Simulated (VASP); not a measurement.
Data:

```yaml
crystal:
  lattice:
    - [-2.32398, 2.32398, 5.47959]
    - [2.32398, -2.32398, 5.47959]
    - [2.32398, 2.32398, -5.47959]
  atoms:
    - { symbol: Tl, position: [0.75000, 0.25000, 0.50000] }
    - { symbol: Tl, position: [0.25000, 0.75000, 0.50000] }
    - { symbol: Tl, position: [0.50000, 0.50000, 0.00000] }
    - { symbol: Br, position: [0.00000, 0.00000, 0.00000] }
```

All values below come from PBEsol GGA, VASP's PBE PAW potentials (set 64) (plane waves; VASP). Settings: 400 eV cut-off, 10×10×10 Γ-centred mesh, tetrahedra with Blöchl corrections, potentials Tl_d Br.

The cores are frozen, which limits the accuracy of field gradients.

**Question.** Give the principal components of the electric field gradient (V/Å²) and the asymmetry η at each nucleus.

**Answer.** 
| atom | Vxx | Vyy | Vzz | η |
|---|---|---|---|---|
| Tl1 | -93.7 | -93.7 | 187.3 | 0.00 |
| Tl2 | -93.7 | -93.7 | 187.3 | 0.00 |
| Tl3 | 150.8 | 150.8 | -301.7 | 0.00 |
| Br4 | 22.3 | 22.3 | -44.6 | 0.00 |

The structure comes from a computed database's Tl3Br entry (I4/mmm); how it stands against other phases isn't given here. It was relaxed first, which changed the volume by -11 %.
